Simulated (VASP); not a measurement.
Level of theory: PBE GGA, VASP's PBE PAW potentials (set 64) (plane waves; VASP).

Input for VASP

### INCAR
```
SYSTEM = Cu3Au
PREC = Accurate
ENCUT = 400
EDIFF = 1E-6
NELM = 100
ALGO = Normal
LREAL = .FALSE.
LASPH = .TRUE.
ISMEAR = 1
SIGMA = 0.1
GGA = PE
LMAXMIX = 6
LWAVE = .FALSE.
LCHARG = .FALSE.
IBRION = 2
ISIF = 3
NSW = 60
EDIFFG = -0.02
```

### POSCAR
```
Cu3Au
1
    3.7680213073     0.0000000000     0.0000000000
    0.0000000000     3.7680213073    -0.0000000000
    0.0000000000     0.0000000000     3.7680213073
Cu Au
3 1
Direct
  0.0000000000   0.5000000000   0.5000000000
  0.5000000000   0.0000000000   0.5000000000
  0.5000000000   0.5000000000   0.0000000000
  0.0000000000   0.0000000000   0.0000000000
```

KPOINTS:
```
Automatic mesh
0
Gamma
7 7 7
0 0 0
```

POTCAR, in this order: Cu Au (PBE.64 set). Program: vasp_std.

The run wrote:

### OSZICAR
```
       N       E                     dE             d eps       ncg     rms          rms(c)
DAV:   1     0.329536451411E+03    0.32954E+03   -0.17483E+04  1072   0.224E+03
DAV:   2     0.126720598361E+02   -0.31686E+03   -0.30778E+03  1044   0.406E+02
DAV:   3    -0.163372523698E+02   -0.29009E+02   -0.27739E+02  1350   0.164E+02
DAV:   4    -0.172123046059E+02   -0.87505E+00   -0.86926E+00  1426   0.305E+01
DAV:   5    -0.172239390029E+02   -0.11634E-01   -0.11622E-01  1512   0.299E+00    0.153E+01
DAV:   6    -0.157551876866E+02    0.14688E+01   -0.26979E+01  1172   0.117E+02    0.744E+00
DAV:   7    -0.146159421454E+02    0.11392E+01   -0.71105E+00  1282   0.868E+01    0.485E+00
DAV:   8    -0.146113654505E+02    0.45767E-02   -0.48749E-01  1438   0.821E+00    0.325E+00
DAV:   9    -0.146178455057E+02   -0.64801E-02   -0.34104E-01  1628   0.138E+01    0.210E+00
DAV:  10    -0.145829371722E+02    0.34908E-01   -0.17281E-01  1672   0.111E+01    0.202E-01
DAV:  11    -0.145838776515E+02   -0.94048E-03   -0.15151E-02  1552   0.160E+00    0.209E-01
DAV:  12    -0.145837469643E+02    0.13069E-03   -0.34783E-04  1496   0.220E-01    0.837E-02
DAV:  13    -0.145837090163E+02    0.37948E-04   -0.17440E-04  1438   0.132E-01    0.173E-02
DAV:  14    -0.145837084917E+02    0.52454E-06   -0.12455E-05  1094   0.368E-02    0.107E-02
DAV:  15    -0.145837084190E+02    0.72746E-07   -0.38144E-07   574   0.100E-02
   1 F= -.14583708E+02 E0= -.14582869E+02  d E =-.145837E+02
       N       E                     dE             d eps       ncg     rms          rms(c)
DAV:   1    -0.147604061417E+02   -0.17670E+00   -0.28750E+00  1184   0.315E+01    0.331E+00
DAV:   2    -0.146442098531E+02    0.11620E+00   -0.14683E+00  1130   0.285E+01    0.148E+00
DAV:   3    -0.145899206047E+02    0.54289E-01   -0.34463E-01  1158   0.161E+01    0.762E-01
DAV:   4    -0.145860650307E+02    0.38556E-02   -0.13852E-02  1582   0.228E+00    0.517E-01
DAV:   5    -0.145844139759E+02    0.16511E-02   -0.75299E-03  1640   0.206E+00    0.216E-01
DAV:   6    -0.145840023300E+02    0.41165E-03   -0.15074E-03  1600   0.738E-01    0.715E-02
DAV:   7    -0.145839886345E+02    0.13696E-04   -0.40294E-04  1602   0.276E-01    0.209E-02
DAV:   8    -0.145839888543E+02   -0.21982E-06   -0.39778E-05  1354   0.770E-02    0.379E-03
DAV:   9    -0.145839887127E+02    0.14160E-06   -0.12128E-06   616   0.182E-02
   2 F= -.14583989E+02 E0= -.14583150E+02  d E =-.280294E-03
       N       E                     dE             d eps       ncg     rms          rms(c)
DAV:   1    -0.146275065278E+02   -0.43518E-01   -0.66821E-01  1186   0.149E+01    0.166E+00
DAV:   2    -0.146022456602E+02    0.25261E-01   -0.38311E-01  1112   0.145E+01    0.804E-01
DAV:   3    -0.145862111332E+02    0.16035E-01   -0.93469E-02  1170   0.883E+00    0.339E-01
DAV:   4    -0.145856212891E+02    0.58984E-03   -0.41049E-03  1580   0.961E-01    0.256E-01
DAV:   5    -0.145852498905E+02    0.37140E-03   -0.18834E-03  1640   0.100E+00    0.966E-02
DAV:   6    -0.145851474879E+02    0.10240E-03   -0.32101E-04  1578   0.327E-01    0.444E-02
DAV:   7    -0.145851362631E+02    0.11225E-04   -0.10788E-04  1594   0.147E-01    0.734E-03
DAV:   8    -0.145851354903E+02    0.77283E-06   -0.10722E-05  1052   0.367E-02    0.162E-03
DAV:   9    -0.145851355379E+02   -0.47556E-07   -0.23906E-07   542   0.752E-03
   3 F= -.14585136E+02 E0= -.14584295E+02  d E =-.142712E-02
```

OUTCAR:
```
------------------------ aborting loop because EDIFF is reached ----------------------------------------
  FORCE on cell =-STRESS in cart. coord.  units (eV):
  Direction    XX          YY          ZZ          XY          YZ          ZX
  --------------------------------------------------------------------------------------
  Total        0.0184584      0.0184584      0.0184584      0.0000000      0.0000000      0.0000000
  in kB        0.5486460      0.5486460      0.5486460      0.0000000      0.0000000      0.0000000
  external PRESSURE =       0.5486460 kB  Pullay stress =       0.0000000 kB
  volume of cell :       53.90
      direct lattice vectors                 reciprocal lattice vectors
     3.777496685 -0.000000000  0.000000000     0.264725580 -0.000000000  0.000000000
     0.000000000  3.777496685 -0.000000000     0.000000000  0.264725580 -0.000000000
    -0.000000000  0.000000000  3.777496685     0.000000000  0.000000000  0.264725580
  FREE ENERGIE OF THE ION-ELECTRON SYSTEM (eV)
  ---------------------------------------------------
  free  energy   TOTEN  =       -14.5851355379 eV

  energy  without entropy=      -14.5826137156  energy(sigma->0) =      -14.58429493

 reached required accuracy - stopping structural energy minimisation
```
(Selected blocks of OUTCAR.)

**CONTCAR**
```
Cu3Au
   1.00000000000000
     3.7774966849170770   -0.0000000000000000    0.0000000000000000
     0.0000000000000000    3.7774966849170770   -0.0000000000000000
    -0.0000000000000000    0.0000000000000000    3.7774966849170770
  Cu              Au
     3     1
Direct
     0.0000000000000000    0.5000000000000000    0.5000000000000000
     0.5000000000000000    0.0000000000000000    0.5000000000000000
     0.5000000000000000    0.5000000000000000    0.0000000000000000
     0.0000000000000000    0.0000000000000000    0.0000000000000000
```

File OUTCAR:
```
 val. band max:        7.8248879526   @ k =   0.4286   0.4286   0.1429

 cond. band min:       7.8713910637   @ k =   0.2857   0.2857   0.0000


 Fermi energy:         7.8552282677

 k-point     1 :       0.0000    0.0000    0.0000
  band No.  band energies     occupation
      1      -1.4887      2.00000
      2       1.7355      2.00000
      3       1.7355      2.00000
      4       2.5315      2.00000
      5       2.5315      2.00000
      6       2.5315      2.00000
      7       3.5272      2.00000
      8       4.9090      2.00000
      9       4.9090      2.00000
     10       4.9090      2.00000
     11       5.7307      2.00000
     12       5.7307      2.00000
     13       6.3024      2.00000
     14       6.3291      2.00000
     15       6.3291      2.00000
     16       6.4391      2.00000
     17       6.4391      2.00000
     18       6.4391      2.00000
     19       6.5684      2.00000
     20       6.5684      2.00000
     21       6.5684      2.00000
     22       9.2529     -0.00000
     23       9.2529     -0.00000
     24       9.2529     -0.00000
     25      13.7791      0.00000
     26      15.2910      0.00000

 k-point     2 :       0.1429    0.0000    0.0000
  band No.  band energies     occupation
      1      -1.2485      2.00000
      2       1.8225      2.00000
      3       1.8452      2.00000
      4       2.5782      2.00000
      5       2.5872      2.00000
      6       2.5872      2.00000
      7       3.5834      2.00000
      8       4.8479      2.00000
      9       4.9537      2.00000
     10       4.9537      2.00000
     11       5.6504      2.00000
     12       5.7585      2.00000
     13       6.0835      2.00000
     14       6.0835      2.00000
     15       6.2257      2.00000
     16       6.2305      2.00000
     17       6.2889      2.00000
     18       6.3838      2.00000
     19       6.3838      2.00000
     20       6.4390      2.00000
     21       6.5679      2.00000
     22       8.0062     -0.05442
...
```

Unless said otherwise, spin-orbit coupling is left out, though it shifts the bands of the heavy elements here.

The compound is Cu3Au in the L1_2 structure. This run relaxes it. Symmetry was kept, so distortions that lower it aren't found. The start is the result of an earlier pass.
